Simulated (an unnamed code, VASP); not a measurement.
# Bi in two plane-wave programs, part 2 of 2

One calculation is typed for both programs; each brings its own data sets. How far apart do they land? The cell is taken from a series of runs on this material, whose earlier steps may have relaxed, scaled, displaced or heated it; both programs get it as it stands.

VASP 6.6.1 and the unnamed code.

So far: Starting point; the unnamed code: zone-centre phonons, PBE, pair 1; VASP: zone-centre phonons, PBE, pair 1.

### 3. VASP: zone-centre phonons, PBE, pair 1 (continued)

Level of this step: PBE; plane waves and PAW (Bi_d) (VASP).

Numbers of over 12 decimals in the logs are rounded to 6 here.

From OUTCAR (step 3):

```text
ion  position               nearest neighbor table
   1  0.333  0.666  0.398-   2 3.04   2 3.05   2 3.05
   2  0.667  0.334  0.335-   1 3.04   1 3.05   1 3.05

  LATTYP: Found a base centered orthorhombic cell.
 ALAT       =     4.3844706954
 B/A-ratio  =     1.7149017897
 C/A-ratio  =     6.2173981522

 Subroutine GETGRP returns: Found  4 space group operations
 (whereof  2 operations were pure point group operations)

The static configuration has the point symmetry C_1h.
 The point group associated with its full space group is C_2h.

 Found     25 irreducible k-points:

   k-points           NKPTS =     25   k-points in BZ     NKDIM =     25   number of bands    NBANDS=     21

   dimension x,y,z NGX =    32 NGY =   32 NGZ =  200
   dimension x,y,z NGXF=    64 NGYF=   64 NGZF=  400

   ENCUT  =  500.0 eV  36.75 Ry    6.06 a.u.   7.99  7.93 49.70*2*pi/ulx,y,z

   NELECT =      30.0000    total number of electrons

 k-points in reciprocal lattice and weights: Automatic mesh
   0.00000000  0.00000000  0.00000000       0.012
   0.11111111 -0.00000000  0.00000000       0.049
   0.22222222  0.00000000  0.00000000       0.049
   0.33333333 -0.00000000  0.00000000       0.049
   0.44444444  0.00000000  0.00000000       0.049
   0.00000000  0.11111111  0.00000000       0.025
   0.11111111  0.11111111  0.00000000       0.049
   0.22222222  0.11111111  0.00000000       0.049
   0.33333333  0.11111111  0.00000000       0.049
[...]
0.00000000  0.44444444  0.00000000       0.025
   0.11111111  0.44444444  0.00000000       0.025

 average (electrostatic) potential at core
       1-113.1240       2-113.1240

  Total       -0.2695674     -0.0894213     -0.0037302      0.0000000      0.0016207      0.0000000
  in kB       -0.9611885     -0.3188469     -0.0133007      0.0000000      0.0057788      0.0000000
  external PRESSURE =      -0.4311120 kB  Pullay stress =       0.0000000 kB

  energy-cutoff  :      500.00
  volume of cell :      449.33
      direct lattice vectors                 reciprocal lattice vectors
     4.384470695  0.000000000  0.000000000     0.228077702  0.132997530  0.000000000
    -2.192235348  3.759468321  0.000000000     0.000000000  0.265995060  0.000000000
     0.000000000  0.000000000 27.260000000     0.000000000  0.000000000  0.036683786

 POSITION                                       TOTAL-FORCE (eV/Angst)
 -----------------------------------------------------------------------------------
      0.00000      2.50245     10.85868         0.000000      0.000424      0.013923
      2.19224      1.25702      9.14132         0.000000     -0.000424     -0.013923
 -----------------------------------------------------------------------------------
    total drift:                                0.000000     -0.000006      0.000187

 Eigenvectors and eigenvalues of the dynamical matrix
 ----------------------------------------------------

   1 f  =    4.178351 THz    26.253354 2PiTHz  139.374789 cm-1    17.280264 meV
             X         Y         Z           dx          dy          dz
      0.000000  2.502451 10.858676    -0.000000   -0.017423    0.706892
      2.192235  1.257018  9.141324     0.000000    0.017423   -0.706892

   2 f  =    3.339518 THz    20.982812 2PiTHz  111.394336 cm-1    13.811131 meV
             X         Y         Z           dx          dy          dz
      0.000000  2.502451 10.858676    -0.000000   -0.706892   -0.017423
      2.192235  1.257018  9.141324     0.000000    0.706892    0.017423

   3 f  =    3.326943 THz    20.903799 2PiTHz  110.974871 cm-1    13.759124 meV
             X         Y         Z           dx          dy          dz
      0.000000  2.502451 10.858676    -0.707107    0.000000    0.000000
      2.192235  1.257018  9.141324     0.707107   -0.000000   -0.000000

   4 f  =    0.000000 THz     0.000000 2PiTHz    0.000002 cm-1     0.000000 meV
             X         Y         Z           dx          dy          dz
      0.000000  2.502451 10.858676     0.032900   -0.191087   -0.680003
      2.192235  1.257018  9.141324     0.032900   -0.191087   -0.680003

   5 f  =    0.000000 THz     0.000000 2PiTHz    0.000001 cm-1     0.000000 meV
             X         Y         Z           dx          dy          dz
      0.000000  2.502451 10.858676     0.689168   -0.140511    0.072828
      2.192235  1.257018  9.141324     0.689168   -0.140511    0.072828

   6 f/i=    0.000000 THz     0.000000 2PiTHz    0.000002 cm-1     0.000000 meV
             X         Y         Z           dx          dy          dz
      0.000000  2.502451 10.858676     0.154806    0.666140   -0.179701
      2.192235  1.257018  9.141324     0.154806    0.666140   -0.179701

 ELASTIC MODULI CONTR FROM IONIC RELAXATION (kBar)
 Direction    XX          YY          ZZ          XY          YZ          ZX
 --------------------------------------------------------------------------------
 XX         -29.0810    -10.8812    -39.4688      0.0000    -19.4675      0.0000
 YY         -10.8812    -28.8508    -38.6882     -0.0000     20.4310     -0.0000
 ZZ         -39.4688    -38.6882    -76.6582     -0.0000      0.3329     -0.0000
 XY           0.0000     -0.0000     -0.0000     -8.6974      0.0000    -20.4957
 YZ         -19.4675     20.4310      0.3329      0.0000    -44.0307      0.0000
 ZX           0.0000     -0.0000     -0.0000    -20.4957      0.0000    -48.2992
 --------------------------------------------------------------------------------
```

### 4. Differences

Known differences besides the potentials themselves: fixed occupations in the unnamed code, narrow Gaussian smearing in VASP; the unnamed code cuts the interaction across the vacuum, VASP repeats the sheet without a dipole correction; the cutoff is 420 eV in the unnamed code and 500 eV in VASP. Total energies have different zeros and are not compared.

Both answers:

| quantity | unnamed code | VASP | difference |
| --- | --- | --- | --- |
| optical mode 1 (cm⁻¹) | 111.0 | 111.0 | +0.02 % |
| optical mode 2 (cm⁻¹) | 111.4 | 111.4 | +0.01 % |
| optical mode 3 (cm⁻¹) | 138.8 | 139.4 | -0.41 % |

Modes are paired by rising frequency, not by their patterns, so a pair may set unlike modes beside each other; they are those without the splitting of longitudinal modes. Where the cell holds vacuum, a pressure given here is an average over it and none of the material.

### 5. VASP: zone-centre phonons, PBE, pair 2

Second derivatives magnify differences that forces hide, and they need a tight electronic threshold.

INCAR reads:

```
SYSTEM = Bi
PREC = Accurate
ENCUT = 500
EDIFF = 1E-08
NELM = 120
ISMEAR = 0
SIGMA = 0.01
LREAL = .FALSE.
ALGO = Normal
GGA = PE
NBANDS = 21
LORBIT = 11
LWAVE = .FALSE.
LCHARG = .FALSE.
ISIF = 2
IBRION = 8
LASPH = .TRUE.
GGA_COMPAT = .FALSE.
EFERMI = MIDGAP
NELMDL = -8
KPAR = 2
```

POSCAR reads:

```
Bi
1.0
    4.3410600945      0.0000000000      0.0000000000
   -2.1705300472      3.7970630044      0.0000000000
    0.0000000000      0.0000000000     27.2600000000
Bi
2
Direct
    0.3338366302      0.6676732604      0.3983373302
    0.6661633696      0.3323267394      0.3353383851
```

KPOINTS reads:

```
Automatic mesh
0
Gamma
9 9 1
0 0 0
```

Potentials, in the order of the species: Bi_d (PBE family, release 64).

On the command line:

```console
$ mpirun -np 2 vasp_std
```

Log:

```text
[... set-up lines as in an earlier step ...]
 entering main loop
       N       E                     dE             d eps       ncg     rms          rms(c)
DAV:   1     0.205316370433E+03    0.20532E+03   -0.13387E+04  1506   0.102E+03
DAV:   2     0.825715085990E+01   -0.19706E+03   -0.19391E+03  1213   0.282E+02
DAV:   3    -0.704311573740E+01   -0.15300E+02   -0.15244E+02  1208   0.979E+01
DAV:   4    -0.758730991934E+01   -0.54419E+00   -0.54392E+00  1375   0.191E+01
[...]
DAV:  24    -0.755032621838E+01   -0.10153E-06    0.12163E-09   953   0.159E-04    0.992E-06
DAV:  25    -0.755032626727E+01   -0.48891E-07    0.20338E-09   888   0.118E-04    0.105E-05
DAV:  26    -0.755032627466E+01   -0.73942E-08    0.26940E-09   831   0.553E-05
   1 F= -.75503263E+01 E0= -.75503263E+01  d E =0.000000E+00
 Linear response reoptimize wavefunctions to high precision
DAV:   1    -0.755032627779E+01   -0.31309E-08    0.27573E-09   835   0.296E-05
DAV:   2    -0.755032627774E+01    0.58208E-10    0.27682E-09   770   0.129E-05
[...]
RMM:  15    -0.333441281931E+00   -0.32356E-07    0.97274E-08  1840   0.182E-05    0.423E-07
RMM:  16    -0.333441292932E+00   -0.11001E-07    0.54263E-08  1734   0.105E-05    0.322E-07
RMM:  17    -0.333441291737E+00    0.11944E-08    0.22115E-08  1560   0.637E-06    0.200E-07
 first order change of Fermi-energy   0.93373E+00
 force on displaced ion       1 direction 2 :  -0.000  -4.732  -0.057
 Linear response progress:
  Degree of freedom:   3/  3
       N       E                     dE             d eps       ncg     rms          rms(c)
RMM:   1    -0.361416720366E+00   -0.36142E+00    0.25015E-01  1399   0.853E+00
RMM:   2    -0.370377347476E+00   -0.89606E-02   -0.23558E-02  1805   0.118E+00    0.551E-02
RMM:   3    -0.370308806676E+00    0.68541E-04   -0.18377E-03  1910   0.343E-01    0.320E-02
RMM:   4    -0.370070573280E+00    0.23823E-03   -0.24995E-04  1914   0.132E-01    0.119E-02
[...]
RMM:  18    -0.370156669843E+00   -0.10347E-07    0.12136E-09  2040   0.395E-05    0.265E-06
RMM:  19    -0.370156657496E+00    0.12346E-07    0.65987E-09  2079   0.225E-05    0.723E-07
RMM:  20    -0.370156666334E+00   -0.88373E-08    0.82193E-09  1901   0.950E-06    0.399E-07
 first order change of Fermi-energy   0.24401E+01
 force on displaced ion       1 direction 3 :  -0.000  -0.061  -7.456
 Linear response finished
```

From OUTCAR (step 5):

```text
  Total       -0.0873766     -0.2716615     -0.0036703     -0.0000000     -0.0017308     -0.0000000
  in kB       -0.3115561     -0.9686552     -0.0130870     -0.0000000     -0.0061714     -0.0000000
  external PRESSURE =      -0.4310994 kB  Pullay stress =       0.0000000 kB

 POSITION                                       TOTAL-FORCE (eV/Angst)
 -----------------------------------------------------------------------------------
      0.00000      2.53520     10.85868        -0.000000     -0.000516      0.013910
      2.17053      1.26187      9.14132         0.000000      0.000516     -0.013910
 -----------------------------------------------------------------------------------
    total drift:                                0.000000      0.000014      0.000192

[... 1 part as in an earlier step ...]

[... 1 further part left out ...]
```

### 6. The unnamed code: zone-centre phonons, PBE, pair 2

The same cell, functional and mesh now go to the unnamed code, which takes its cutoff from its data sets.

The cell is taken from a series of runs on this material, whose earlier steps may have relaxed, scaled, displaced or heated it; both programs get it as it stands.

input.yaml reads:

```yaml
crystal:
  lattice:
    - [4.3410600945, 0.0, 0.0]
    - [-2.1705300472, 3.7970630044, 0.0]
    - [0.0, 0.0, 27.26]
  atoms:
    - { symbol: Bi, position: [0.3338366303, 0.6676732605, 0.3983373302] }
    - { symbol: Bi, position: [0.6661633697, 0.3323267395, 0.3353383851] }
  periodic: [true, true, false]
kpoints:
  mp_grid: { grid: [9, 9, 1] }
hamiltonian:
  xc: pbe
  pseudopotentials: { kind: paw, paw: { folder: soft_1 } }
scf:
  occupations: { method: fixed }
output:
  eigenvalues: true
phonons:
  method: dfpt
```

On the command line:

```console
$ dft run input.yaml --threads 4 --pin off --max-ram 16384MiB --backend cpu --events-out ev --progress --plain --runs-dir out
```

Log:

```text
[...]
Crystal: 2 atoms, lattice volume = 449.334 Å³
Basis set: ecut = 420 eV, 8857 PW (Γ), exchange–correlation on 60×60×384 points (8 copies of the dense FFT grid, shifted against one another)
Bands: 19, of which v1, the nominal top of the filled ones, is band 15 counted from 1 (14 counted from 0)
Symmetry: 4 space group operations
[...]
k-point 2: bands = [... 11 lower, -12.8297, -6.3740, -4.9545, -4.8969, -3.1129, -1.5084, -1.1076, 0.0751]
  k-point 24: bands = [... 11 lower, -13.4098, -6.6860, -6.6767, -5.2698, -2.1041, -2.1004, -1.1241, 1.0020]
  ° read free of the cell's end (the report's vacuum.weakly_bound_levels)
[...]
ASR residual: 1.214e-4 → 0.000e0 eV/Å²; symmetrization residual: 2.368e-5 eV/Å²
[...]
ASR residual per site (eV/Å²): 1.14e-4 1.21e-4
  Γ frequencies (cm⁻¹): 0.00 0.00 0.00 111.00 111.41 138.81
[...]
[key lines of the parts left out:]
SCF converged after 9 iterations
Free energy (F): -24798.247718 eV
Fermi energy:    -4.185341 eV
```

The job ended after 32 s (4 threads of Arm Neoverse V2, shared host; peak memory 1.2 GiB).

### 7. Comparison

The two programs side by side:

| quantity | unnamed code | VASP | difference |
| --- | --- | --- | --- |
| optical mode 1 (cm⁻¹) | 111.0 | 111.0 | +0.04 % |
| optical mode 2 (cm⁻¹) | 111.4 | 111.5 | -0.09 % |
| optical mode 3 (cm⁻¹) | 138.8 | 139.3 | -0.36 % |

Modes are paired by rising frequency, not by their patterns, so a pair may set unlike modes beside each other; they are those without the splitting of longitudinal modes. Where the cell holds vacuum, a pressure given here is an average over it and none of the material.

### 8. The unnamed code: zone-centre phonons, PBE, pair 3

Second derivatives magnify differences that forces hide, and they need a tight electronic threshold.

The cell is taken from a series of runs on this material, whose earlier steps may have relaxed, scaled, displaced or heated it; both programs get it as it stands.

input.yaml, the sections that differ from step 6:

```yaml
crystal:
  lattice:
    - [4.4278812963, 0.0, 0.0]
    - [-2.2139406482, 3.7594683212, 0.0]
    - [0.0, 0.0, 27.26]
  atoms:
    - { symbol: Bi, position: [0.3323292825, 0.6646585649, 0.3981784447] }
    - { symbol: Bi, position: [0.6676707175, 0.3353414351, 0.3354972706] }
  periodic: [true, true, false]
# kpoints, hamiltonian, scf, output, phonons: as in step 6
```

Log:

```text
[...]
Crystal: 2 atoms, lattice volume = 453.783 Å³
Basis set: ecut = 420 eV, 8933 PW (Γ), exchange–correlation on 60×60×384 points (8 copies of the dense FFT grid, shifted against one another)
Bands: 19, of which v1, the nominal top of the filled ones, is band 15 counted from 1 (14 counted from 0)
Symmetry: 4 space group operations
[...]
k-point 2: bands = [... 11 lower, -12.8263, -6.3208, -5.0694, -4.9179, -3.2209, -1.4927, -1.2096, 0.0799]
  k-point 24: bands = [... 11 lower, -13.4266, -6.6573, -6.6380, -5.2924, -2.1083, -2.0683, -1.0546, 0.9566]
  ° read free of the cell's end (the report's vacuum.weakly_bound_levels)
[...]
ASR residual: 1.047e-4 → 0.000e0 eV/Å²; symmetrization residual: 1.730e-5 eV/Å²
[...]
ASR residual per site (eV/Å²): 9.54e-5 1.05e-4
  Γ frequencies (cm⁻¹): 0.00 0.00 0.00 110.16 111.05 137.97
[...]
[key lines of the parts left out:]
SCF converged after 9 iterations
Free energy (F): -24798.244144 eV
Fermi energy:    -4.205836 eV
```

Elapsed: 32 s, on 4 threads of Arm Neoverse V2, shared host; peak memory 1.2 GiB.

### 9. VASP: zone-centre phonons, PBE, pair 3

The same cell, functional and mesh now go to VASP, with its own data sets.

INCAR is that of step 5.

POSCAR reads:

```
Bi
1.0
    4.4278812963      0.0000000000      0.0000000000
   -2.2139406482      3.7594683212      0.0000000000
    0.0000000000      0.0000000000     27.2600000000
Bi
2
Direct
    0.3323292824      0.6646585648      0.3981784447
    0.6676707175      0.3353414350      0.3354972706
```

KPOINTS is that of step 5.

On the command line:

```console
$ mpirun -np 2 vasp_std
```

Log:

```text
[... set-up lines as in an earlier step ...]
 entering main loop
       N       E                     dE             d eps       ncg     rms          rms(c)
DAV:   1     0.206467220648E+03    0.20647E+03   -0.13260E+04  1482   0.101E+03
DAV:   2     0.876040262232E+01   -0.19771E+03   -0.19417E+03  1221   0.282E+02
DAV:   3    -0.700869338623E+01   -0.15769E+02   -0.15694E+02  1215   0.987E+01
DAV:   4    -0.758236571750E+01   -0.57367E+00   -0.57332E+00  1361   0.196E+01
[...]
DAV:  24    -0.754664960264E+01   -0.75700E-07    0.14725E-09   929   0.127E-04    0.194E-05
DAV:  25    -0.754664965639E+01   -0.53753E-07    0.18991E-09   882   0.986E-05    0.967E-06
DAV:  26    -0.754664966283E+01   -0.64415E-08    0.27314E-09   790   0.478E-05
   1 F= -.75466497E+01 E0= -.75466497E+01  d E =0.000000E+00
 Linear response reoptimize wavefunctions to high precision
DAV:   1    -0.754664966482E+01   -0.19813E-08    0.28079E-09   823   0.256E-05
DAV:   2    -0.754664966488E+01   -0.61846E-10    0.28222E-09   780   0.132E-05
[...]
RMM:  14    -0.333243930411E+00   -0.14640E-07   -0.23637E-08  2022   0.272E-05    0.789E-07
RMM:  15    -0.333243944872E+00   -0.14461E-07   -0.13006E-08  1815   0.155E-05    0.358E-07
RMM:  16    -0.333243948761E+00   -0.38891E-08    0.22412E-09  1572   0.875E-06    0.221E-07
 first order change of Fermi-energy  -0.89919E+00
 force on displaced ion       1 direction 2 :   0.000  -4.741   0.119
 Linear response progress:
  Degree of freedom:   3/  3
       N       E                     dE             d eps       ncg     rms          rms(c)
RMM:   1    -0.360970487142E+00   -0.36097E+00    0.25290E-01  1400   0.855E+00
RMM:   2    -0.369919010652E+00   -0.89485E-02   -0.23492E-02  1813   0.117E+00    0.550E-02
RMM:   3    -0.369846754687E+00    0.72256E-04   -0.17811E-03  1905   0.341E-01    0.320E-02
RMM:   4    -0.369607860481E+00    0.23889E-03   -0.22739E-04  1916   0.131E-01    0.118E-02
[...]
RMM:  17    -0.369694025313E+00   -0.28293E-07    0.52828E-08  2040   0.539E-05    0.382E-06
RMM:  18    -0.369694008542E+00    0.16771E-07   -0.53730E-08  2060   0.392E-05    0.242E-06
RMM:  19    -0.369694008891E+00   -0.34879E-09   -0.13969E-08  2091   0.200E-05    0.736E-07
 first order change of Fermi-energy   0.24358E+01
 force on displaced ion       1 direction 3 :  -0.000   0.120  -7.358
 Linear response finished
```

Parts of OUTCAR (step 9):

```text
  Total       -0.5038125     -0.1521251     -0.0038283      0.0000000      0.0014978     -0.0000000
  in kB       -1.7788171     -0.5371098     -0.0135167      0.0000000      0.0052884     -0.0000000
  external PRESSURE =      -0.7764812 kB  Pullay stress =       0.0000000 kB

 POSITION                                       TOTAL-FORCE (eV/Angst)
 -----------------------------------------------------------------------------------
     -0.00000      2.49876     10.85434        -0.000000      0.000193      0.013897
      2.21394      1.26071      9.14566         0.000000     -0.000193     -0.013897
 -----------------------------------------------------------------------------------
    total drift:                               -0.000000     -0.000006      0.000221

[... 1 part as in an earlier step ...]

[... 1 further part left out ...]
```

### 10. Comparison

The two programs side by side:

| quantity | unnamed code | VASP | difference |
| --- | --- | --- | --- |
| optical mode 1 (cm⁻¹) | 110.2 | 110.2 | -0.06 % |
| optical mode 2 (cm⁻¹) | 111.0 | 111.0 | +0.03 % |
| optical mode 3 (cm⁻¹) | 138.0 | 138.4 | -0.33 % |

Modes are paired by rising frequency, not by their patterns, so a pair may set unlike modes beside each other; they are those without the splitting of longitudinal modes. Where the cell holds vacuum, a pressure given here is an average over it and none of the material.

### 11. Results

| Property | Result |
| --- | --- |
| r.m.s. difference of the optical zone-centre modes, each program's sorted by frequency (zone-centre phonons, PBE, pair 1) | 0.33 cm⁻¹ |
| r.m.s. difference of the optical zone-centre modes, each program's sorted by frequency (zone-centre phonons, PBE, pair 2) | 0.30 cm⁻¹ |
| r.m.s. difference of the optical zone-centre modes, each program's sorted by frequency (zone-centre phonons, PBE, pair 3) | 0.27 cm⁻¹ |

In words: The r.m.s. difference of the optical zone-centre modes, each program's sorted by frequency is 0.33 cm⁻¹ (zone-centre phonons, PBE, pair 1). 1 further pair of this series is not shown here. How closely two codes agree says nothing of how well the functional describes the real material.

[Lines on the potential files, build, host, timing and source positions are cut from VASP's logs without a mark.]

[Logs are printed without paths, hosts, clocks, repeated set-up lines and the standing remarks that a program may print on its own settings, such as how far it seeks lower states.]

[Hosts, paths, dates, database ids (printed as entryN), source tags and the programs' standing remarks are cut or masked in the printed files.]

[VASP runs that did not converge can be left out without a line of their own.]
